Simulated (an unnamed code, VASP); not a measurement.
# Zn11Ge23O57 (glassy 68GeO2-32ZnO (mol %)) in two plane-wave programs, part 2 of 2

One calculation is typed for both programs; each brings its own data sets. How far apart do they land? Of the first pair: The structure shown is the start of the unnamed-code relaxation below; VASP solves that cell, so the two are compared at the walk's first step.

VASP 6.6.1 and the unnamed code.

So far. Step 3 (VASP: single point, PBE, start cell, pair 1): The run ends at a pressure of 9.33 GPa, with forces up to 0.84 eV/Å.

## Step 4: Comparison

Known differences besides the potentials themselves: the cutoff is 420 eV in the unnamed code and 520 eV in VASP (PREC = Accurate, projectors in real space). Total energies have different zeros and are not compared.

Forces on 7 of the 91 atoms, those with the largest forces and the largest differences (eV/Å; atoms numbered as in POSCAR):

```tsv
atom	unnamed code x, y, z	VASP x, y, z
O38	0.178, 0.651, 0.484	0.167, 0.631, 0.339
O50	0.418, -0.431, -0.654	0.400, -0.406, -0.618
O69	0.597, -0.195, -0.612	0.539, -0.101, -0.517
O77	0.461, -0.642, 0.115	0.432, -0.634, 0.140
O78	-0.284, -0.289, -0.680	-0.261, -0.270, -0.639
O80	-0.546, 0.505, -0.388	-0.591, 0.420, -0.276
O82	-0.665, 0.287, 0.501	-0.594, 0.186, 0.503
```

The forces differ by 39 meV/Å r.m.s., which is 14.8 % of the r.m.s. force of 0.265 eV/Å (both taken over all components).

## Step 5: unnamed code: relaxation, PBE

This run makes the geometry at which the two programs are then compared.

The structure compared here is the end of the unnamed-code relaxation.

This is the run of step 2 again, met here at its other cell.

## Step 6: VASP: single point, PBE, relaxed atoms in a fixed cell, pair 2

The same cell, functional, mesh and smearing now go to VASP, with its own data sets.

File INCAR:

```
SYSTEM = Zn11Ge23O57
PREC = Accurate
ENCUT = 600
EDIFF = 1E-06
NELM = 120
ISMEAR = 0
SIGMA = 0.05
LREAL = Auto
ALGO = Normal
GGA = PE
NBANDS = 464
LORBIT = 11
LWAVE = .FALSE.
LCHARG = .FALSE.
ISIF = 2
LASPH = .TRUE.
GGA_COMPAT = .FALSE.
EFERMI = MIDGAP
NCORE = 2
```

File POSCAR:

```
Zn11Ge23O57
1.0
   10.8086300000     -0.0790900000      0.2729900000
   -0.0790900000     10.6001200000      0.1755600000
    0.2729900000      0.1755600000     10.7323200000
Ge Zn O
23 11 57
Direct
    0.5905500000      0.0093800000      0.0937100000
    0.5535300000      0.5463100000      0.2959800000
    0.0288700000      0.6770600000      0.8167200000
    0.3464600000      0.9524500000      0.4548500000
    0.5225700000      0.7011300000      0.7730300000
    0.3949100000      0.4161300000      0.1020800000
    0.9350000000      0.2706300000      0.0361900000
    0.8909500000      0.8637800000      0.4077500000
    0.0360700000      0.5776800000      0.3036000000
    0.8153000000      0.0509800000      0.8849800000
    0.4150200000      0.5029400000      0.5767100000
    0.1183500000      0.4879400000      0.0367600000
    0.7990200000      0.3885000000      0.2607200000
    0.5264900000      0.2269100000      0.6465800000
    0.7599000000      0.3858800000      0.7316600000
    0.7289200000      0.7575100000      0.1606200000
    0.9829100000      0.1640300000      0.3402200000
    0.2727600000      0.2009400000      0.2880600000
    0.0216500000      0.2097700000      0.6486800000
    0.7620700000      0.6055900000      0.9127400000
    0.1841900000      0.7961900000      0.2529100000
    0.2835900000      0.9811800000      0.0752100000
    0.1224000000      0.4852000000      0.5900400000
    0.6150300000      0.7767500000      0.4757000000
    0.5010800000      0.1943500000      0.9142200000
    0.8341000000      0.5577400000      0.4964100000
    0.8038300000      0.8285600000      0.6607800000
    0.0754200000      0.9651300000      0.8816700000
    0.6160200000      0.0511000000      0.3887100000
    0.3589900000      0.9589500000      0.7800700000
[... 55 atom lines left out ...]
    0.0124900000      0.7490900000      0.3180600000
    0.6365100000      0.4057500000      0.2990300000
    0.3428800000      0.8384900000      0.1582500000
    0.8114700000      0.3606800000      0.1006300000
    0.8589700000      0.5368000000      0.3097700000
    0.1104200000      0.8139600000      0.7777200000
```

File KPOINTS:

```
Automatic mesh
0
Gamma
1 1 1
0 0 0
```

PAW data sets: Ge_d, Zn and O (PBE family, release 64).

On the command line:

```
$ mpirun -np 8 vasp_gam
```

Numbers of over 12 decimals in the logs are rounded to 6 here.

Log:

```text
[... set-up lines as in an earlier step ...]
 entering main loop
       N       E                     dE             d eps       ncg     rms          rms(c)
DAV:   1     0.265615939520E+05    0.26562E+05   -0.28943E+05  1136   0.488E+03
DAV:   2     0.666214726857E+04   -0.19899E+05   -0.18512E+05   928   0.142E+03
DAV:   3     0.494092906409E+03   -0.61681E+04   -0.57991E+04   984   0.440E+02
DAV:   4    -0.550079436086E+03   -0.10442E+04   -0.10202E+04  1048   0.201E+02
[...]
DAV:  19    -0.534550238544E+03   -0.99798E-06   -0.45049E-05  1464   0.286E-02    0.749E-03
DAV:  20    -0.534550238927E+03   -0.38338E-06   -0.14976E-05  1192   0.219E-02    0.457E-03
DAV:  21    -0.534550238169E+03    0.75811E-06   -0.21308E-06   712   0.122E-02
   1 F= -.53455024E+03 E0= -.53455024E+03  d E =-.482006-121
```

From OUTCAR (step 6):

```text
  FREE ENERGIE OF THE ION-ELECTRON SYSTEM (eV)
  ---------------------------------------------------
  free  energy   TOTEN  =      -534.5502381690 eV

  energy  without entropy=     -534.5502381690  energy(sigma->0) =     -534.55023817
```

The run ends at a pressure of 2.36 GPa, with forces up to 0.13 eV/Å.

## Step 7: Side by side

What differs besides the data sets and the points named for the pairs above, as far as they apply: the cutoff is 420 eV in the unnamed code and 600 eV in VASP (PREC = Accurate, projectors in real space). Total energies have different zeros and are not compared.

The two programs side by side:

```tsv
quantity	unnamed code	VASP	difference
pressure (GPa)	2.59	2.36	+0.23
gap on the k mesh (eV)	1.695	1.663	+0.032
```

Forces on 7 of the 91 atoms, those with the largest forces and the largest differences (eV/Å; atoms numbered as in POSCAR):

```tsv
atom	unnamed code x, y, z	VASP x, y, z
Ge22	0.000, -0.004, -0.018	-0.007, 0.060, -0.075
O38	0.015, 0.010, -0.025	0.007, 0.003, -0.132
O68	0.000, 0.003, 0.007	-0.067, 0.060, 0.060
O69	-0.009, 0.003, 0.005	-0.044, 0.094, 0.079
O74	0.019, 0.005, 0.005	0.064, 0.025, 0.105
O80	-0.006, -0.001, 0.005	-0.051, -0.055, 0.088
O91	0.001, 0.003, 0.003	-0.019, -0.090, 0.014
```

The forces differ by 30 meV/Å r.m.s., where the r.m.s. force is 0.010 eV/Å in the unnamed code and 0.033 eV/Å in VASP: the atoms lie near their places of rest in the unnamed code, so a percentage would say little (all taken over all components). A gap on the mesh is an upper bound, since the band edges may lie between its points.

## Step 8: What came out

```json
{
  "r.m.s. force difference (single point, PBE, start cell, pair 1)": "15 % of the r.m.s. force",
  "r.m.s. force difference (single point, PBE, relaxed atoms in a fixed cell, pair 2)": "30 meV/Å"
}
```

**Reading.** The r.m.s. force difference is 15 % of the r.m.s. force (single point, PBE, start cell, pair 1), beyond the 3 % picked in this series as the mark of a large difference. What causes the difference of the single point, PBE, start cell, pair 1 pair stays open here. What causes the difference of the single point, PBE, relaxed atoms in a fixed cell, pair 2 pair stays open here. Such differences can come from data sets, numerical settings and the points named under the comparisons, not from the functional's error against experiment.

[Lines on the potential files, build, host, timing and source positions are cut from VASP's logs without a mark.]

[Logs are printed without paths, hosts, clocks, repeated set-up lines and the standing remarks that a program may print on its own settings, such as how far it seeks lower states.]

[Hosts, paths, dates, database ids (printed as entryN), source tags and the programs' standing remarks are cut or masked in the printed files.]

[VASP runs that did not converge can be left out without a line of their own.]
